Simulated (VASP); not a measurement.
Consider the following.

```
CELL_PARAMETERS angstrom
      7.10949     0.00000     0.00000
     -3.55475     6.15700     0.00000
      0.00000     0.00000    26.63118
ATOMIC_POSITIONS crystal
  Ba 0.66667 0.33333 0.30927
  Ba 0.33333 0.66667 0.36377
  Ba 0.00000 0.00000 0.41826
  Ba 0.66667 0.33333 0.47275
  Ba 0.33333 0.66667 0.52725
  Ba 0.00000 0.00000 0.58174
  Ba 0.66667 0.33333 0.63623
  Ba 0.33333 0.66667 0.69073
```

Calculation: PBE GGA, VASP's PBE PAW potentials (set 64) (plane waves; VASP). Numerical set-up: PREC = Normal, EDIFF = 1E-5, 400 eV cut-off, 5×5×1 Γ-centred mesh, first-order Methfessel-Paxton smearing of 0.10 eV, potentials Ba_sv.

The ions are relaxed. What does this cell relax into?

```
CELL_PARAMETERS angstrom
      7.10949     0.00000     0.00000
     -3.55475     6.15700     0.00000
      0.00000     0.00000    26.63118
ATOMIC_POSITIONS crystal
  Ba 0.66667 0.33333 0.30799
  Ba 0.33333 0.66667 0.37359
  Ba 0.00000 0.00000 0.41231
  Ba 0.66667 0.33333 0.46787
  Ba 0.33333 0.66667 0.53213
  Ba 0.00000 0.00000 0.58769
  Ba 0.66667 0.33333 0.62641
  Ba 0.33333 0.66667 0.69201
```

How much energy does the relaxation gain?

The energy (σ→0) changes by -14.2 meV/atom, in 8 ionic steps.

The cell is a thin slab with vacuum, built from Ba (bcc): (111) face.
